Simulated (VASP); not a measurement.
Method: PBEsol GGA, VASP's PBE PAW potentials (set 64) (plane waves; VASP 6.6.1).

Input for VASP

### KPOINTS
```
Automatic mesh
0
Gamma
5 5 5
0 0 0
```

### INCAR
```
# general
SYSTEM  = Ag2O
PREC    = Accurate
ENCUT   = 620   # plane-wave cut-off (eV)
LREAL   = .FALSE.   # projection in real space or not
LASPH   = .TRUE.

# electronic loop
EDIFF   = 1E-6
NELM    = 100   # most electronic steps
ALGO    = Normal
LMAXMIX = 4   # l cut-off of mixed one-centre charges

# smearing
ISMEAR  = 0
SIGMA   = 0.05   # width (eV)

# functional
GGA     = PS   # PBEsol

# ions
IBRION  = 2
NSW     = 40   # most ionic steps
ISIF    = 3
EDIFFG  = -0.02
PSTRESS = 100

# output
LWAVE   = .FALSE.
LCHARG  = .FALSE.
```

POSCAR:
```
Ag2O
1
    4.5643730360    -0.0000000000    -0.0000000000
   -0.0000000000     4.5643730360    -0.0000000000
    0.0000000000    -0.0000000000     4.5643730360
Ag O
4 2
Direct
  0.7500000000   0.2500000000   0.7500000000
  0.2500000000   0.7500000000   0.7500000000
  0.7500000000   0.7500000000   0.2500000000
  0.2500000000   0.2500000000   0.2500000000
  0.0000000000   0.0000000000   0.0000000000
  0.5000000000   0.5000000000   0.5000000000
```

POTCAR, in this order: Ag O (PBE.64 set). Program: vasp_std.

The resulting files:

OUTCAR:
```
 ion  position               nearest neighbor table
   1  0.750  0.250  0.750-   5 1.98   6 1.98   4 3.23   2 3.23   3 3.23   3 3.23   4 3.23   2 3.23
                             3 3.23   3 3.23   2 3.23   4 3.23   4 3.23   2 3.23
   2  0.250  0.750  0.750-   5 1.98   6 1.98   4 3.23   1 3.23   3 3.23   3 3.23   4 3.23   1 3.23
                             4 3.23   4 3.23   1 3.23   3 3.23   3 3.23   1 3.23
   3  0.750  0.750  0.250-   5 1.98   6 1.98   4 3.23   1 3.23   2 3.23   1 3.23   2 3.23   1 3.23
                             4 3.23   1 3.23   2 3.23   4 3.23   2 3.23   4 3.23
   4  0.250  0.250  0.250-   5 1.98   6 1.98   3 3.23   1 3.23   2 3.23   1 3.23   2 3.23   2 3.23
                             3 3.23   2 3.23   1 3.23   3 3.23   1 3.23   3 3.23
   5  0.000  0.000  0.000-   1 1.98   2 1.98   3 1.98   4 1.98
   6  0.500  0.500  0.500-   1 1.98   2 1.98   3 1.98   4 1.98
  LATTYP: Found a simple cubic cell.
 ALAT       =     4.5643730360
 Subroutine PRICEL returns:
 Original cell was already a primitive cell.
 Subroutine GETGRP returns: Found 48 space group operations
The static configuration has the point symmetry T_d .
 The point group associated with its full space group is O_h .
The dynamic configuration has the point symmetry T_d .
 Subroutine INISYM returns: Found 48 space group operations
 Subroutine IBZKPT returns following result:
 Found     10 irreducible k-points:

 Following reciprocal coordinates:
            Coordinates               Weight
  0.000000  0.000000  0.000000      1.000000
  0.200000  0.000000  0.000000      6.000000
  0.400000  0.000000  0.000000      6.000000
  0.200000  0.200000  0.000000     12.000000
  0.400000  0.200000  0.000000     24.000000
  0.400000  0.400000  0.000000     12.000000
  0.200000  0.200000  0.200000      8.000000
  0.400000  0.200000  0.200000     24.000000
  0.400000  0.400000  0.200000     24.000000
  0.400000  0.400000  0.400000      8.000000
   k-points           NKPTS =     10   k-points in BZ     NKDIM =     10   number of bands    NBANDS=     33
   number of dos      NEDOS =    301   number of ions     NIONS =      6
   total plane-waves  NPLWV =  64000
   dimension x,y,z NGX =    40 NGY =   40 NGZ =   40
   dimension x,y,z NGXF=    80 NGYF=   80 NGZF=   80
...
```

File OSZICAR:
```
       N       E                     dE             d eps       ncg     rms          rms(c)
DAV:   1     0.446642417848E+03    0.44664E+03   -0.32554E+04   660   0.192E+03
DAV:   2    -0.122324499715E+01   -0.44787E+03   -0.43352E+03   722   0.410E+02
DAV:   3    -0.273838354782E+02   -0.26161E+02   -0.25898E+02   732   0.968E+01
DAV:   4    -0.277480673664E+02   -0.36423E+00   -0.36359E+00   734   0.122E+01
DAV:   5    -0.277510179264E+02   -0.29506E-02   -0.29500E-02   755   0.107E+00    0.270E+01
DAV:   6    -0.239104854771E+02    0.38405E+01   -0.22490E+01   814   0.382E+01    0.154E+01
DAV:   7    -0.237427630953E+02    0.16772E+00   -0.19651E+00   693   0.119E+01    0.109E+01
DAV:   8    -0.238217540549E+02   -0.78991E-01   -0.12490E+00   716   0.600E+00    0.395E+00
DAV:   9    -0.237112525757E+02    0.11050E+00   -0.30819E-01   851   0.371E+00    0.116E+00
DAV:  10    -0.237078408610E+02    0.34117E-02   -0.61453E-02   682   0.139E+00    0.203E-01
DAV:  11    -0.237078522444E+02   -0.11383E-04   -0.70184E-04   717   0.178E-01    0.829E-02
DAV:  12    -0.237078613598E+02   -0.91154E-05   -0.73147E-05   845   0.530E-02    0.609E-02
DAV:  13    -0.237078606500E+02    0.70985E-06   -0.18901E-05   842   0.354E-02    0.364E-03
DAV:  14    -0.237078606721E+02   -0.22122E-07   -0.14203E-06   387   0.925E-03
   1 F= -.17772695E+02 E0= -.17772678E+02  d E =-.177727E+02
```

OUTCAR:
```
------------------------ aborting loop because EDIFF is reached ----------------------------------------
  FORCE on cell =-STRESS in cart. coord.  units (eV):
  Direction    XX          YY          ZZ          XY          YZ          ZX
  --------------------------------------------------------------------------------------
  Total        5.9094793      5.9094793      5.9094793      0.0000000      0.0000000      0.0000000
  in kB       99.5672257     99.5672257     99.5672257      0.0000000      0.0000000      0.0000000
  external PRESSURE =      -0.4327743 kB  Pullay stress =     100.0000000 kB
  volume of cell :       95.09
      direct lattice vectors                 reciprocal lattice vectors
     4.564373036  0.000000000  0.000000000     0.219088140  0.000000000  0.000000000
     0.000000000  4.564373036  0.000000000     0.000000000  0.219088140  0.000000000
     0.000000000  0.000000000  4.564373036     0.000000000  0.000000000  0.219088140
  FREE ENERGIE OF THE ION-ELECTRON SYSTEM (eV)
  ---------------------------------------------------
  free  energy   TOTEN  =       -23.7078606721 eV

  energy  without entropy=      -23.7078263142  energy(sigma->0) =      -23.70784349
  enthalpy is  TOTEN    =       -17.7726954819 eV   P V=        5.9351651903

 reached required accuracy - stopping structural energy minimisation
```
(Selected blocks of OUTCAR.)

OUTCAR:
```
 val. band max:        5.8854685602   @ k =   0.0000   0.0000   0.0000

 cond. band min:       6.0617551074   @ k =   0.0000   0.0000   0.0000


 Fermi energy:         5.9805067236

 k-point     1 :       0.0000    0.0000    0.0000
  band No.  band energies     occupation
      1     -13.9839      2.00000
      2     -13.0427      2.00000
      3      -2.1268      2.00000
      4      -2.1268      2.00000
      5      -2.1268      2.00000
      6       0.4004      2.00000
      7       0.9078      2.00000
      8       0.9078      2.00000
      9       1.1505      2.00000
     10       1.1505      2.00000
     11       1.1505      2.00000
     12       1.3921      2.00000
     13       1.3921      2.00000
     14       1.3921      2.00000
     15       2.2834      2.00000
     16       2.2834      2.00000
     17       2.4836      2.00000
     18       2.4836      2.00000
     19       2.4836      2.00000
     20       2.7280      2.00000
     21       2.7280      2.00000
     22       2.7280      2.00000
     23       2.9674      2.00000
     24       2.9674      2.00000
     25       2.9674      2.00000
     26       5.8855      1.99281
     27       5.8855      1.99281
     28       5.8855      1.99281
     29       6.0618      0.02156
     30       7.3779      0.00000
     31       7.3779      0.00000
     32      13.5832      0.00000
     33      13.5832      0.00000

 k-point     2 :       0.2000    0.0000    0.0000
  band No.  band energies     occupation
      1     -13.9006      2.00000
      2     -13.1403      2.00000
      3      -1.9747      2.00000
      4      -1.9747      2.00000
      5      -1.9058      2.00000
      6       0.4223      2.00000
      7       0.4411      2.00000
      8       0.4411      2.00000
      9       0.6492      2.00000
     10       1.0304      2.00000
     11       1.2108      2.00000
     12       1.4556      2.00000
     13       1.7144      2.00000
     14       1.7144      2.00000
     15       2.3270      2.00000
...
```

The compound is Ag2O in the cuprite structure. It was relaxed first under an external pressure of 10 GPa.
